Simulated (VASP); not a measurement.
# AlHg (F-43m) in VASP: further runs

The runs below take AlHg through relaxation of the atoms, band structure, with PBE.

Everything below comes from runs of VASP 6.6.1. Logs are shortened: lines on timing, memory, paths and dates and some standing lists are left out, and cuts for length are marked.

## (1) The structure

It takes space group F-43m (No. 216, cubic). Conventional cell: a = 6.137 Å, b = 6.137 Å, c = 6.137 Å, α = 90.00°, β = 90.00°, γ = 90.00°. Al (site symmetry -43m) is surrounded by 4 Hg at 2.66 Å. Hg (site symmetry -43m) has 4 Al at 2.66 Å as nearest neighbours.

The cell was built by a generator and needn't be a form met in nature.

## (2) Relaxation of the atoms, PBE, 28.88 Å³/atom (strain = -0.04)

Input file INCAR:

```
PREC = Accurate
ENCUT = 520
EDIFF = 1E-6
ISMEAR = -1
SIGMA = 0.05
LREAL = False
LASPH = True
NELM = 100
ALGO = Normal
ISIF = 2
LWAVE = False
LCHARG = False
GGA = PE
IBRION = 2
NSW = 60
EDIFFG = -0.005
```

Input file KPOINTS:

```
Automatic mesh
0
Gamma
  8 8 8
```

Input file POSCAR:

```
AlHg
1.0
   -0.0613706000      3.0685300000      3.0685300000
    3.0685300000     -0.0613706000      3.0685300000
    3.0071594000      3.0071594000      0.0000000000
Al Hg
1 1
Direct
    0.0000000000      0.0000000000      0.0000000000
    0.7500000000      0.7500000000      0.7500000000
```

Potentials or basis: VASP PAW PBE potentials, release 64 (Al, Hg).

Started as:

```console
$ cat potpaw_PBE.64/Al/POTCAR potpaw_PBE.64/Hg/POTCAR > POTCAR
$ mpirun -np 1 vasp_std > vasp.out
```

OUTCAR:

```text
PREC = Accurate
   ENCUT = 520
   EDIFF = 1E-6
   ISMEAR = -1
   LREAL = False
   LASPH = True
   NELM = 100
   ISIF = 2
   GGA = PE
   IBRION = 2
   NSW = 60
   EDIFFG = -0.005

 ion  position               nearest neighbor table
   1  0.000  0.000  0.000-   2 2.62   2 2.62   2 2.69   2 2.69
   2  0.750  0.750  0.750-   1 2.62   1 2.62   1 2.69   1 2.69

  LATTYP: Found a body centered orthorhombic cell.
 ALAT       =     4.2527656077
 B/A-ratio  =     1.0408163265
 C/A-ratio  =     1.4430750636

  Lattice vectors:

 A1 = (   0.0613706000,  -3.0685300000,  -3.0685300000)
 A2 = (  -0.0613706000,   3.0685300000,  -3.0685300000)
 A3 = (   3.0685300000,  -0.0613706000,   3.0685300000)

Analysis of symmetry for initial positions (statically):
=====================================================================
 Subroutine PRICEL returns:
 Original cell was already a primitive cell.

 Routine SETGRP: Setting up the symmetry group for a
 body centered orthorhombic supercell.

 Subroutine GETGRP returns: Found  4 space group operations
 (whereof  4 operations were pure point group operations)
 out of a pool of  8 trial point group operations.

The static configuration has the point symmetry C_2v.

Analysis of symmetry for dynamics (positions and initial velocities):
=====================================================================
 Subroutine PRICEL returns:
 Original cell was already a primitive cell.

 Routine SETGRP: Setting up the symmetry group for a
 body centered orthorhombic supercell.

 Subroutine GETGRP returns: Found  4 space group operations
 (whereof  4 operations were pure point group operations)
 out of a pool of  8 trial point group operations.

The dynamic configuration has the point symmetry C_2v.

 Subroutine INISYM returns: Found  4 space group operations
 (whereof  4 operations are pure point group operations),
 and found     1 'primitive' translations

----------------------------------------------------------------------------------------

                                     Primitive cell

  volume of cell :      57.7627

  direct lattice vectors                    reciprocal lattice vectors
    -0.061370600  3.068530000  3.068530000    -0.159749482  0.159749482  0.162944472
     3.068530000 -0.061370600  3.068530000     0.159749482 -0.159749482  0.162944472
     3.007159400  3.007159400  0.000000000     0.166269869  0.166269869 -0.162944472

  length of vectors
     4.339990677  4.339990677  4.252765608     0.278551063  0.278551063  0.286080827

  position of ions in fractional coordinates (direct lattice)
     0.000000000  0.000000000  0.000000000
     0.750000000  0.750000000  0.750000000

  ion indices of the primitive-cell ions
   primitive index   ion index
                 1           1
                 2           2

----------------------------------------------------------------------------------------

 KPOINTS: Automatic mesh

Automatic generation of k-mesh.
 Grid dimensions read from file:
 generate k-points for:    8    8    8

 Generating k-lattice:

  Cartesian coordinates                     Fractional coordinates (reciprocal lattice)
    -0.019968685  0.019968685  0.020368059     0.125000000 -0.000000000  0.000000000
     0.019968685 -0.019968685  0.020368059    -0.000000000  0.125000000  0.000000000
     0.020783734  0.020783734 -0.020368059     0.000000000  0.000000000  0.125000000

  Length of vectors
     0.034818883  0.034818883  0.035760103

  Shift w.r.t. Gamma in fractional coordinates (k-lattice)
     0.000000000  0.000000000  0.000000000

 Subroutine IBZKPT returns following result:
 ===========================================

 Found     95 irreducible k-points:

 Following reciprocal coordinates:
            Coordinates               Weight
  0.000000  0.000000  0.000000      1.000000
  0.125000  0.000000  0.000000      4.000000
  0.250000  0.000000  0.000000      4.000000
  0.375000  0.000000  0.000000      4.000000
  0.500000  0.000000  0.000000      2.000000
  0.125000  0.125000  0.000000      2.000000
[... 16 lines left out ...]
  0.125000 -0.000000  0.125000      4.000000
  0.250000  0.000000  0.125000      8.000000
 [... further k-points ...]
   k-points           NKPTS =     95   k-points in BZ     NKDIM =     95   number of bands    NBANDS=     11
   number of dos      NEDOS =    301   number of ions     NIONS =      2
   total plane-waves  NPLWV =  32768
   dimension x,y,z NGX =    32 NGY =   32 NGZ =   32
   dimension x,y,z NGXF=    64 NGYF=   64 NGZF=   64
   ions per type =               1   1
   NGX,Y,Z   is equivalent  to a cutoff of  12.26, 12.26, 12.51 a.u.
   NGXF,Y,Z  is equivalent  to a cutoff of  24.52, 24.52, 25.02 a.u.
 SYSTEM =  unknown system
   PREC   = accura    normal or accurate (medium, high low for compatibility)
   ISTART =      0    job   : 0-new  1-cont  2-samecut
   ICHARG =      2    charge: 1-file 2-atom 10-const
   ISPIN  =      1    spin polarized calculation?
   LNONCOLLINEAR =      F non collinear calculations
   LSORBIT =      F    spin-orbit coupling
   LASPH  =      T    aspherical Exc in radial PAW
   ENCUT  =  520.0 eV  38.22 Ry    6.18 a.u.   8.07  8.07  7.91*2*pi/ulx,y,z
   NELM   =    100;   NELMIN=  2; NELMDL= -5     # of ELM steps
   EDIFF  = 0.1E-05   stopping-criterion for ELM
   LREAL  =      F    real-space projection
   EDIFFG = -.5E-02   stopping-criterion for IOM
   NSW    =     60    number of steps for IOM
   IBRION =      2    ionic relax: 0-MD 1-quasi-New 2-CG
   NFREE  =      1    steps in history (QN), initial steepest desc. (CG)
   ISIF   =      2    stress and relaxation
   ISYM   =      2    0-nonsym 1-usesym 2-fastsym
   POTIM  = 0.5000    time-step for ionic-motion
   TEBEG  =    0.0;   TEEND  =   0.0 temperature during run
   PSTRESS=    0.0 pullay stress
   NELECT =      15.0000    total number of electrons
   NUPDOWN=      -1.0000    fix difference up-down
   EMIN   =  10.00;   EMAX   =-10.00  energy-range for DOS
   EFERMI =   0.00;   METHOD = LEGACY
   ISMEAR =    -1;   SIGMA  =   0.05  broadening in eV -4-tet -1-fermi 0-gaus
   EFERMI_NEDOS =   21; number of points for ismear=-14 and -15
   IALGO  =     38    algorithm
   IMIX   =      4    mixing-type and parameters
     AMIX     =   0.40;   BMIX     =  1.00
     AMIX_MAG =   1.60;   BMIX_MAG =  1.00
  volume/ion in A,a.u.               =      28.88       194.90
  Fermi-wavevector in a.u.,A,eV,Ry     =   1.044454  1.973733 14.842390  1.090885
  Thomas-Fermi vector in A             =   2.179208
   LORBIT       =      0    0 simple, 1 ext, 2 COOP (PROOUT), +10 PAW based schemes
   GGA     = PE    functional components
   LHFCALC =     F    Hartree Fock is set to
   AEXX    =    0.0000 exact exchange contribution
   IVDW    =     0    specifies the selected vdW correction
   LEPSILON=     F    determine dielectric tensor
   LRPA    =     F    only Hartree local field effects (RPA)
 conjugate gradient relaxation of ions
 non-spin polarized calculation
  energy-cutoff  :      520.00
  volume of cell :       57.76
 maximum number of plane-waves:      1576
   NGX = 17   NGY = 17   NGZ = 15

--------------------------------------- Ionic step        1  -------------------------------------------

 number of electron      15.0000000 magnetization

 Free energy of the ion-electron system (eV)
  ---------------------------------------------------
  ext. energy  EPLUGINS =         0.00000000
  ---------------------------------------------------
  free energy    TOTEN  =        -3.06479545 eV

  energy without entropy =       -3.05749701  energy(sigma->0) =       -3.06114623

------------------------ aborting loop because EDIFF is reached ----------------------------------------

  FORCE on cell =-STRESS in cart. coord.  units (eV):
  Direction    XX          YY          ZZ          XY          YZ          ZX
  --------------------------------------------------------------------------------------
  -------------------------------------------------------------------------------------
  Total        0.0376904      0.0376904      0.0412008      0.3572237      0.0000000      0.0000000
  in kB        1.0454262      1.0454262      1.1427976      9.9083998      0.0000000      0.0000000
  external PRESSURE =       1.0778834 kB  Pullay stress =       0.0000000 kB
[... 93 lines left out ...]
  energy  without entropy=       -3.0682974962  energy(sigma->0) =       -3.07219646

--------------------------------------- Ionic step        4  -------------------------------------------

 number of electron      15.0000001 magnetization

 Free energy of the ion-electron system (eV)
  ---------------------------------------------------
  ext. energy  EPLUGINS =         0.00000000
  ---------------------------------------------------
  free energy    TOTEN  =        -3.07610339 eV

  energy without entropy =       -3.06830168  energy(sigma->0) =       -3.07220254

 E-fermi :   2.2646     XC(G=0):  -8.7755

 val. band max:        2.2425736658   @ k =   0.5000   0.1250   0.2500
 cond. band min:       2.2815003149   @ k =  -0.3750   0.5000   0.2500
 fundamental gap:      0.0389266491
 Fermi energy:         2.2645830051

 k-point     1 :       0.0000    0.0000    0.0000
  band No.  band energies     occupation
      1      -6.1299      2.00000
      2      -5.4291      2.00000
      3      -5.4075      2.00000
      4      -5.3809      2.00000
      5      -5.0609      2.00000
      6      -5.0596      2.00000
      7       5.7909      0.00000
      8       6.0863      0.00000
      9       6.4535      0.00000
     10       6.7355      0.00000
     11       7.2114      0.00000
[... 309 lines left out ...]
 k-point    24 :       0.2500    0.0000    0.1250
  band No.  band energies     occupation
      1      -5.7983      2.00000
      2      -5.3391      2.00000
      3      -5.3244      2.00000
      4      -5.1896      2.00000
      5      -5.0412      2.00000
      6      -5.0193      2.00000
      7       2.2089      1.50525
      8       4.2378      0.00000
      9       4.5513      0.00000
     10       6.9226      0.00000
     11       8.1677      0.00000

 [... further k-points ...]

------------------------ aborting loop because EDIFF is reached ----------------------------------------

  FORCE on cell =-STRESS in cart. coord.  units (eV):
  Direction    XX          YY          ZZ          XY          YZ          ZX
  --------------------------------------------------------------------------------------
  -------------------------------------------------------------------------------------
  Total        0.0213973      0.0213973      0.0152361     -0.2147266      0.0000000      0.0000000
  in kB        0.5935022      0.5935022      0.4226070     -5.9559220      0.0000000      0.0000000
  external PRESSURE =       0.5365372 kB  Pullay stress =       0.0000000 kB
[... 17 lines left out ...]
  FREE ENERGIE OF THE ION-ELECTRON SYSTEM (eV)
  ---------------------------------------------------
  free  energy   TOTEN  =        -3.0761033934 eV

  energy  without entropy=       -3.0683016788  energy(sigma->0) =       -3.07220254

 reached required accuracy - stopping structural energy minimisation
```

It took 47 s on 1 thread of AMD EPYC 9R45 (Zen 5), shared host; peak memory 0.2 GiB.

What came out:

- Free energy: -3.0761 eV
- Energy gained by relaxing: 5.7 meV/atom
- Ionic steps: 4
- Pressure after relaxing: 0.1 GPa
- Band gap on the k mesh: none (metal or under the smearing width)

## (3) Relaxation of the atoms, PBE, 28.89 Å³/atom (strain = -0.02)

INCAR is that of step 2.

KPOINTS is that of step 2.

Input file POSCAR:

```
AlHg
1.0
   -0.0306853000      3.0685300000      3.0685300000
    3.0685300000     -0.0306853000      3.0685300000
    3.0378447000      3.0378447000      0.0000000000
Al Hg
1 1
Direct
    0.0000000000      0.0000000000      0.0000000000
    0.7500000000      0.7500000000      0.7500000000
```

Potentials or basis: VASP PAW PBE potentials, release 64 (Al, Hg).

Started as:

```console
$ cat potpaw_PBE.64/Al/POTCAR potpaw_PBE.64/Hg/POTCAR > POTCAR
$ mpirun -np 1 vasp_std > vasp.out
```

Wall time 39 s (1 thread of AMD EPYC 9R45 (Zen 5), shared host); peak memory 0.2 GiB.

The run converged. Its results:

- Free energy: -3.0731 eV
- Energy gained by relaxing: 1.4 meV/atom
- Ionic steps: 3
- Pressure after relaxing: 0.1 GPa
- Band gap on the k mesh: none (metal or under the smearing width)

## (4) Band structure, PBE

Input file POSCAR:

```
AlHg
1.0
    0.0000000000      3.0685300000      3.0685300000
    3.0685300000      0.0000000000      3.0685300000
    3.0685300000      3.0685300000      0.0000000000
Al Hg
1 1
Direct
    0.0000000000      0.0000000000      0.0000000000
    0.7500000000      0.7500000000      0.7500000000
```

Input file INCAR.step1:

```
SYSTEM = AlHg
ALGO = Fast ; EDIFF = 1E-7
ENCUT = 520 ; GGA = PE
ISIF = 2 ; ISMEAR = -1
LASPH = .True. ; LCHARG = .True.
LREAL = .False. ; LWAVE = .False.
NBANDS = 14 ; NELM = 60
PREC = Accurate ; SIGMA = 0.05
```

Input file KPOINTS.step1:

```
k-points
0
Gamma
  6 6 6
  0 0 0
```

Input file INCAR.step2:

```
SYSTEM = AlHg
ALGO = Fast ; EDIFF = 1E-7
ENCUT = 520 ; GGA = PE
ICHARG = 11 ; ISIF = 2
ISMEAR = 0 ; LASPH = .True.
LCHARG = .False. ; LREAL = .False.
LWAVE = .False. ; NBANDS = 14
NELM = 60 ; PREC = Accurate
SIGMA = 0.05
```

Input file KPOINTS.step2:

```
path GXWKGLUWLK,UX
15
line-mode
reciprocal
 0.0000000000  0.0000000000  0.0000000000  G
 0.5000000000  0.0000000000  0.5000000000  X

 0.5000000000  0.0000000000  0.5000000000  X
 0.5000000000  0.2500000000  0.7500000000  W

 0.5000000000  0.2500000000  0.7500000000  W
 0.3750000000  0.3750000000  0.7500000000  K

 0.3750000000  0.3750000000  0.7500000000  K
 0.0000000000  0.0000000000  0.0000000000  G

 0.0000000000  0.0000000000  0.0000000000  G
 0.5000000000  0.5000000000  0.5000000000  L

 0.5000000000  0.5000000000  0.5000000000  L
 0.6250000000  0.2500000000  0.6250000000  U

 0.6250000000  0.2500000000  0.6250000000  U
 0.5000000000  0.2500000000  0.7500000000  W

 0.5000000000  0.2500000000  0.7500000000  W
 0.5000000000  0.5000000000  0.5000000000  L

 0.5000000000  0.5000000000  0.5000000000  L
 0.3750000000  0.3750000000  0.7500000000  K

 0.6250000000  0.2500000000  0.6250000000  U
 0.5000000000  0.0000000000  0.5000000000  X
```

Started as:

```console
$ cat potpaw_PBE.64/Al/POTCAR potpaw_PBE.64/Hg/POTCAR > POTCAR
$ cp INCAR.step1 INCAR
$ cp KPOINTS.step1 KPOINTS
$ mpirun -np 1 vasp_std > vasp.out
$ cp INCAR.step2 INCAR
$ cp KPOINTS.step2 KPOINTS
$ mpirun -np 1 vasp_std > vasp.out
```

It took 46 s on 1 thread of Intel Xeon Platinum 8259CL at 2.50GHz (Skylake/Cascade Lake), shared host; peak memory 0.26 GiB.

Results (log left out):

* Band gap along the path: none (metal or under the smearing width)

Levels at the corners of the path, in eV from the Fermi level:
| point | band 6 | band 7 | band 8 | band 9 | band 10 | band 11 |
| --- | --- | --- | --- | --- | --- | --- |
| Γ | -7.48 | 3.72 | 3.72 | 3.72 | 4.49 | 4.83 |
| X | -4.91 | -3.94 | 0.01 | 0.01 | 2.99 | 3.64 |
| X | -4.91 | -3.94 | 0.01 | 0.01 | 2.99 | 3.64 |
| W | -4.91 | -3.48 | -1.09 | -0.72 | 6.18 | 6.40 |
| W | -4.91 | -3.48 | -1.09 | -0.72 | 6.18 | 6.40 |
| K | -5.06 | -3.51 | -1.38 | 0.53 | 3.62 | 6.13 |
| K | -5.06 | -3.51 | -1.38 | 0.53 | 3.62 | 6.13 |
| Γ | -7.48 | 3.72 | 3.72 | 3.72 | 4.49 | 4.83 |
| Γ | -7.48 | 3.72 | 3.72 | 3.72 | 4.49 | 4.83 |
| L | -5.90 | -3.85 | 1.94 | 1.94 | 3.64 | 5.87 |
| L | -5.90 | -3.85 | 1.94 | 1.94 | 3.64 | 5.87 |
| U | -5.06 | -3.51 | -1.38 | 0.53 | 3.62 | 6.13 |
| U | -5.06 | -3.51 | -1.38 | 0.53 | 3.62 | 6.13 |
| W | -4.91 | -3.48 | -1.09 | -0.72 | 6.18 | 6.40 |
| W | -4.91 | -3.48 | -1.09 | -0.72 | 6.18 | 6.40 |
| L | -5.90 | -3.85 | 1.94 | 1.94 | 3.64 | 5.87 |
| L | -5.90 | -3.85 | 1.94 | 1.94 | 3.64 | 5.87 |
| K | -5.06 | -3.51 | -1.38 | 0.53 | 3.62 | 6.13 |
| U | -5.06 | -3.51 | -1.38 | 0.53 | 3.62 | 6.13 |
| X | -4.91 | -3.94 | 0.01 | 0.01 | 2.99 | 3.64 |

Caveat: the log is that of the step along the path at fixed density, whose energy, stress, charges and moments have no meaning; spin-orbit coupling is left out, which moves the levels of the heavy elements.

(Continued in part 2 of 2.)
